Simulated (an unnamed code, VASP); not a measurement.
# Cross-check of SiC between VASP and the unnamed code, part 2 of 2

Aim: how closely do two programs agree when they are given the same cell, functional and k mesh? The structure shown is the end of the unnamed-code relaxation below.

VASP 6.6.1 and the unnamed code.

So far. Step 3 (VASP: single point, PBEsol, pair 1): The run ends at a pressure of 0.47 GPa.

## 6. VASP: single point, PBEsol, pair 2 (continued)

Level of this step: PBEsol; plane waves and PAW (Si, C) (VASP).

Numbers of over 12 decimals in the logs are rounded to 6 here.

From OUTCAR (step 6):

```text
  Total        0.0795543      0.0795543      1.6289589      0.0000000      0.0000000      0.0000000
  in kB        3.9130750      3.9130750     80.1243301      0.0000000      0.0000000      0.0000000
  external PRESSURE =      29.3168267 kB  Pullay stress =       0.0000000 kB

 POSITION                                       TOTAL-FORCE (eV/Angst)
 -----------------------------------------------------------------------------------
      0.00000      0.00000      0.00000         0.000000      0.000000     -0.000000
      1.43516      1.43516      1.97681        -0.000000     -0.000000     -0.000000
      0.00000      0.00000      1.97681         0.000000      0.000000     -0.000000
      1.43516      1.43516      0.00000        -0.000000     -0.000000      0.000000
 -----------------------------------------------------------------------------------
    total drift:                                0.000000     -0.000000      0.000000

  FREE ENERGIE OF THE ION-ELECTRON SYSTEM (eV)
  ---------------------------------------------------
  free  energy   TOTEN  =       -29.1932248482 eV

  energy  without entropy=      -29.1885429139  energy(sigma->0) =      -29.19088388

[... 1 part as in an earlier step ...]

[... 2 further parts left out ...]
[key lines of the parts left out:]
E-fermi :  12.6085
```

The run ends at a pressure of 2.93 GPa.

## 7. Side by side

The two programs side by side:

```csv
quantity,unnamed code,VASP,difference
pressure (GPa),2.50,2.93,-0.43
```

## 8. The unnamed code: relaxation, PBEsol

This run makes the geometry at which the two programs are then compared. The cell compared in this pair holds 32.69 Å³, against 32.57 Å³ for the pair before.

The structure compared here is the end of the unnamed-code relaxation.

Contents of input.yaml:

```yaml
crystal:
  lattice:
    - [2.85982373, 0.0, 0.0]
    - [0.0, 2.85982373, 0.0]
    - [0.0, 0.0, 3.99397185]
  atoms:
    - { symbol: Si, position: [0.0, 0.0, 0.0] }
    - { symbol: Si, position: [0.5, 0.5, 0.5] }
    - { symbol: C, position: [0.0, 0.0, 0.5] }
    - { symbol: C, position: [0.5, 0.5, 0.0] }
kpoints:
  mp_grid: { grid: [15, 15, 11] }
scf:
  occupations: { method: fermi_dirac, width: 0.05 }
hamiltonian:
  xc: pbesol
  pseudopotentials: { kind: paw, paw: { folder: soft_1 }, xc_functional: pbe }
basis:
  ecutwfc: 600
output:
  forces: true
  stress: true
relax:
  f_tol: 0.005
  max_steps: 70
  cell: { stress_tol: 0.02, p_target: 0, fix: [c, alpha, beta, gamma] }
```

Started as:

```
> dft run input.yaml --threads 4 --pin off --max-ram 10240MiB --backend cpu --events-out ev --progress --plain --runs-dir out
```

Log:

```text
[...]
Crystal: 4 atoms, lattice volume = 32.665 Å³
Basis set: ecut = 600 eV, 1067 PW (Γ), exchange–correlation on 48×48×64 points (8 copies of the dense FFT grid, shifted against one another)
Bands: 12, of which v1, the nominal top of the filled ones, is band 8 counted from 1 (7 counted from 0)
Symmetry: 32 space group operations
[...]
k-points: 216 of 2475
[...]
P = ⅓ Tr σ = 1.1999 GPa (11.999 kbar)
--- Relaxed structure (3 steps of the walk, 3 accepted, 1 SCFs on fresh bases) ---
[...]
cell:  # Å, volume = 32.6865 Å³
    - [2.860760, 0, 0.0]
    - [0, 2.860760, 0.0]
    - [0.0, 0.0, 3.99397185]
  atoms:
    - { symbol: Si, position: [0, 0, 0.0] }
    - { symbol: Si, position: [0.500000, 0.500000, 0.5] }
    - { symbol: C, position: [0, 0, 0.5] }
    - { symbol: C, position: [0.500000, 0.500000, 0.0] }
[key lines of the parts left out:]
SCF converged after 4 iterations
Free energy (F): -1734.801118 eV
Fermi energy:    14.280855 eV
```

Run time: 4.8 s. Hardware: 4 threads of Intel Xeon Platinum 8375C at 2.90GHz (Ice Lake), shared host; peak memory 0.57 GiB.

## 9. VASP: single point, PBEsol, pair 3

The same cell, functional, mesh and smearing now go to VASP, with its own data sets.

Contents of INCAR:

```
SYSTEM = SiC
PREC = Accurate
ENCUT = 600
EDIFF = 1E-06
NELM = 120
ISMEAR = -1
SIGMA = 0.05
LREAL = .FALSE.
ALGO = Normal
GGA = PS
NBANDS = 14
LORBIT = 11
LWAVE = .FALSE.
LCHARG = .FALSE.
ISIF = 2
LASPH = .TRUE.
GGA_COMPAT = .FALSE.
KPAR = 2
```

Contents of POSCAR:

```
SiC
1.0
    2.8607598983      0.0000000000      0.0000000000
    0.0000000000      2.8607598983      0.0000000000
    0.0000000000      0.0000000000      3.9939718500
Si C
2 2
Direct
    0.0000000000      0.0000000000      0.0000000000
    0.5000000000      0.5000000000      0.5000000000
    0.0000000000      0.0000000000      0.5000000000
    0.5000000000      0.5000000000      0.0000000000
```

Contents of KPOINTS:

```
Automatic mesh
0
Gamma
15 15 11
0 0 0
```

PAW data sets: Si and C (PBE family, release 64).

Started as:

```
> mpirun -np 2 vasp_std
```

Log:

```text
[... set-up lines as in an earlier step ...]
 entering main loop
       N       E                     dE             d eps       ncg     rms          rms(c)
DAV:   1     0.285161238856E+02    0.28516E+02   -0.82074E+03  6096   0.115E+03
DAV:   2    -0.295737091433E+02   -0.58090E+02   -0.52541E+02  8086   0.182E+02
DAV:   3    -0.319296183131E+02   -0.23559E+01   -0.23332E+01  8244   0.332E+01
DAV:   4    -0.319458662946E+02   -0.16248E-01   -0.16243E-01  7038   0.316E+00
[...]
DAV:   9    -0.292052630360E+02    0.14126E-02   -0.34158E-03  7662   0.391E-01    0.177E-01
DAV:  10    -0.292052462775E+02    0.16758E-04   -0.16272E-04  7662   0.946E-02    0.363E-02
DAV:  11    -0.292052464896E+02   -0.21204E-06   -0.52427E-06  7608   0.231E-02
   1 F= -.29205246E+02 E0= -.29202865E+02  d E =-.476200E-02
```

From OUTCAR (step 9):

```text
  Total        0.0840672      0.0840672      0.8282169      0.0000000      0.0000000      0.0000000
  in kB        4.1206832      4.1206832     40.5963356      0.0000000      0.0000000      0.0000000
  external PRESSURE =      16.2792340 kB  Pullay stress =       0.0000000 kB

 POSITION                                       TOTAL-FORCE (eV/Angst)
 -----------------------------------------------------------------------------------
      0.00000      0.00000      0.00000        -0.000000     -0.000000     -0.000000
      1.43038      1.43038      1.99699         0.000000      0.000000     -0.000000
      0.00000      0.00000      1.99699        -0.000000     -0.000000     -0.000000
      1.43038      1.43038      0.00000         0.000000      0.000000      0.000000
 -----------------------------------------------------------------------------------
    total drift:                                0.000000     -0.000000      0.000000

  FREE ENERGIE OF THE ION-ELECTRON SYSTEM (eV)
  ---------------------------------------------------
  free  energy   TOTEN  =       -29.2052464896 eV

  energy  without entropy=      -29.2004844931  energy(sigma->0) =      -29.20286549

[... 1 part as in an earlier step ...]

[... 2 further parts left out ...]
[key lines of the parts left out:]
E-fermi :  12.5545
```

The run ends at a pressure of 1.63 GPa.

## 10. Comparison

Both answers:

```csv
quantity,unnamed code,VASP,difference
pressure (GPa),1.20,1.63,-0.43
```

## 11. Outcome

```yaml
difference_in_pressure_single_point_pbesol_pair_1: -0.42 GPa
difference_in_pressure_single_point_pbesol_pair_2: -0.43 GPa
difference_in_pressure_single_point_pbesol_pair_3: -0.43 GPa
```

The difference in pressure is -0.43 GPa (single point, PBEsol, pair 2), within the 1 GPa picked in this series as the mark of a large difference. 4 further pairs of this series are not shown here. Such differences can come from data sets, numerical settings and the points named under the comparisons, not from the functional's error against experiment.

[Lines on the potential files, build, host, timing and source positions are cut from VASP's logs without a mark.]

[Logs are printed without paths, hosts, clocks, repeated set-up lines and the standing remarks that a program may print on its own settings, such as how far it seeks lower states.]

[Hosts, paths, dates, database ids (printed as entryN), source tags and the programs' standing remarks are cut or masked in the printed files.]

[VASP runs that did not converge can be left out without a line of their own.]
